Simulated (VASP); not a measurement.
These are PBE GGA, VASP's PBE PAW potentials (set 64) (plane waves; VASP 6.6.1) values and carry that method's errors.

VASP ran on this input.

**INCAR**
```
ALGO=Normal
EDIFF=1E-6
EDIFFG=-0.01
ENCUT=400
GGA=PE
IBRION=2
ISIF=3
ISMEAR=0
LASPH=.TRUE.
LCHARG=.FALSE.
LMAXMIX=4
LREAL=.FALSE.
LWAVE=.FALSE.
NELM=100
NSW=60
PREC=Accurate
SIGMA=0.05
SYSTEM=MgSe
```

### POSCAR
```
MgSe
1.0
  0.0000000000   2.7300000000   2.7300000000
  2.7300000000   0.0000000000   2.7300000000
  2.7300000000   2.7300000000   0.0000000000
Mg Se
1 1
Cartesian
  0.0000000000   0.0000000000   0.0000000000
  2.7300000000   2.7300000000   2.7300000000
```

File KPOINTS:
```
Automatic mesh
0
Gamma
8 8 8
0 0 0
```

POTCAR, in this order: Mg Se (PBE.64 set). Program: vasp_std.

Output of the run:

OSZICAR:
```
       N       E                     dE             d eps       ncg     rms          rms(c)
DAV:   1     0.187201912464E+02    0.18720E+02   -0.30288E+03   480   0.638E+02
DAV:   2    -0.711280974834E+01   -0.25833E+02   -0.24322E+02   656   0.916E+01
DAV:   3    -0.778387428138E+01   -0.67106E+00   -0.67106E+00   496   0.209E+01
DAV:   4    -0.778641023505E+01   -0.25360E-02   -0.25360E-02   816   0.151E+00
DAV:   5    -0.778641162215E+01   -0.13871E-05   -0.13871E-05   520   0.252E-02    0.298E+00
DAV:   6    -0.752867143343E+01    0.25774E+00   -0.54195E-01   504   0.346E+00    0.191E+00
DAV:   7    -0.748584460325E+01    0.42827E-01   -0.23003E-01   592   0.240E+00    0.943E-01
DAV:   8    -0.748543774611E+01    0.40686E-03   -0.90475E-03   520   0.691E-01    0.204E-01
DAV:   9    -0.748540762253E+01    0.30124E-04   -0.11608E-04   680   0.817E-02    0.122E-01
DAV:  10    -0.748542819194E+01   -0.20569E-04   -0.15644E-04   568   0.707E-02    0.271E-02
DAV:  11    -0.748542286721E+01    0.53247E-05   -0.22190E-05   536   0.232E-02    0.101E-02
DAV:  12    -0.748542298139E+01   -0.11418E-06   -0.20388E-06   400   0.845E-03
   1 F= -.74854230E+01 E0= -.74854230E+01  d E =-.748542E+01
       N       E                     dE             d eps       ncg     rms          rms(c)
DAV:   1    -0.751060803387E+01   -0.25185E-01   -0.42931E-01   520   0.390E+00    0.758E-01
DAV:   2    -0.749267376377E+01    0.17934E-01   -0.43451E-02   480   0.109E+00    0.260E-01
DAV:   3    -0.749000549544E+01    0.26683E-02   -0.14317E-02   512   0.613E-01    0.140E-01
DAV:   4    -0.748995858881E+01    0.46907E-04   -0.13471E-04   488   0.917E-02    0.825E-02
DAV:   5    -0.748994051100E+01    0.18078E-04   -0.37688E-05   512   0.488E-02    0.159E-02
DAV:   6    -0.748994061781E+01   -0.10681E-06   -0.24944E-07   344   0.475E-03
   2 F= -.74899406E+01 E0= -.74899406E+01  d E =-.451764E-02
       N       E                     dE             d eps       ncg     rms          rms(c)
DAV:   1    -0.749061235865E+01   -0.67185E-03   -0.10827E-02   528   0.626E-01    0.123E-01
DAV:   2    -0.749016089679E+01    0.45146E-03   -0.10845E-03   480   0.172E-01    0.410E-02
DAV:   3    -0.749009484222E+01    0.66055E-04   -0.35987E-04   528   0.976E-02    0.243E-02
DAV:   4    -0.749009436952E+01    0.47270E-06   -0.35762E-06   472   0.148E-02
   3 F= -.74900944E+01 E0= -.74900944E+01  d E =-.467139E-02
```

**OUTCAR**
```
------------------------ aborting loop because EDIFF is reached ----------------------------------------
  FORCE on cell =-STRESS in cart. coord.  units (eV):
  Direction    XX          YY          ZZ          XY          YZ          ZX
  --------------------------------------------------------------------------------------
  Total       -0.0011651     -0.0011651     -0.0011651      0.0000000     -0.0000000      0.0000000
  in kB       -0.0447883     -0.0447883     -0.0447883      0.0000000     -0.0000000      0.0000000
  external PRESSURE =      -0.0447883 kB  Pullay stress =       0.0000000 kB
  volume of cell :       41.68
      direct lattice vectors                 reciprocal lattice vectors
     0.000000000  2.751832987  2.751832987    -0.181697073  0.181697073  0.181697073
     2.751832987 -0.000000000  2.751832987     0.181697073 -0.181697073  0.181697073
     2.751832987  2.751832987  0.000000000     0.181697073  0.181697073 -0.181697073
 POSITION                                       TOTAL-FORCE (eV/Angst)
 -----------------------------------------------------------------------------------
      0.00000      0.00000      0.00000         0.000000     -0.000000      0.000000
      2.75183      2.75183      2.75183        -0.000000      0.000000     -0.000000
 -----------------------------------------------------------------------------------
    total drift:                                0.000000      0.000000      0.000000
  FREE ENERGIE OF THE ION-ELECTRON SYSTEM (eV)
  ---------------------------------------------------
  free  energy   TOTEN  =        -7.4900943695 eV

  energy  without entropy=       -7.4900943695  energy(sigma->0) =       -7.49009437

 reached required accuracy - stopping structural energy minimisation
```
(Selected blocks of OUTCAR.)

File CONTCAR:
```
MgSe
   1.00000000000000
     0.0000000000000000    2.7518329873102236    2.7518329873102236
     2.7518329873102236   -0.0000000000000000    2.7518329873102236
     2.7518329873102236    2.7518329873102236    0.0000000000000000
  Mg              Se
     1     1
Direct
     0.0000000000000000    0.0000000000000000    0.0000000000000000
     0.5000000000000000    0.5000000000000000    0.5000000000000000
```

OUTCAR:
```
 val. band max:        2.9882968529   @ k =   0.0000   0.0000   0.0000

 cond. band min:       4.7415887561   @ k =   0.5000   0.5000   0.0000


 Fermi energy:         3.1933499005

 k-point     1 :       0.0000    0.0000    0.0000
  band No.  band energies     occupation
      1      -9.7986      2.00000
      2       2.9883      2.00000
      3       2.9883      2.00000
      4       2.9883      2.00000
      5       5.3953      0.00000
      6      10.4091      0.00000
      7      10.4091      0.00000
      8      10.4091      0.00000

 k-point     2 :       0.1250    0.0000    0.0000
  band No.  band energies     occupation
      1      -9.6724      2.00000
      2       1.7882      2.00000
      3       2.8934      2.00000
      4       2.8934      2.00000
      5       6.3715      0.00000
      6      10.0757      0.00000
      7      10.6169      0.00000
      8      10.6169      0.00000

 k-point     3 :       0.2500    0.0000    0.0000
  band No.  band energies     occupation
      1      -9.3356      2.00000
      2       0.0484      2.00000
      3       2.6873      2.00000
      4       2.6873      2.00000
      5       7.0121      0.00000
      6      10.0167      0.00000
      7      10.0167      0.00000
      8      10.6053      0.00000

 k-point     4 :       0.3750    0.0000    0.0000
  band No.  band energies     occupation
      1      -8.9362      2.00000
      2      -1.2905      2.00000
      3       2.5068      2.00000
      4       2.5068      2.00000
      5       6.8807      0.00000
      6       9.3030      0.00000
      7       9.3030      0.00000
      8      11.4375      0.00000

 k-point     5 :       0.5000    0.0000    0.0000
  band No.  band energies     occupation
      1      -8.7444      2.00000
      2      -1.8076      2.00000
      3       2.4380      2.00000
      4       2.4380      2.00000
      5       6.7796      0.00000
      6       9.0502      0.00000
      7       9.0502      0.00000
...
```

Energy and stress use the plane-wave basis of the starting cell.

The compound is MgSe in the rock salt structure. This run relaxes it. Symmetry was kept, so distortions that lower it aren't found.
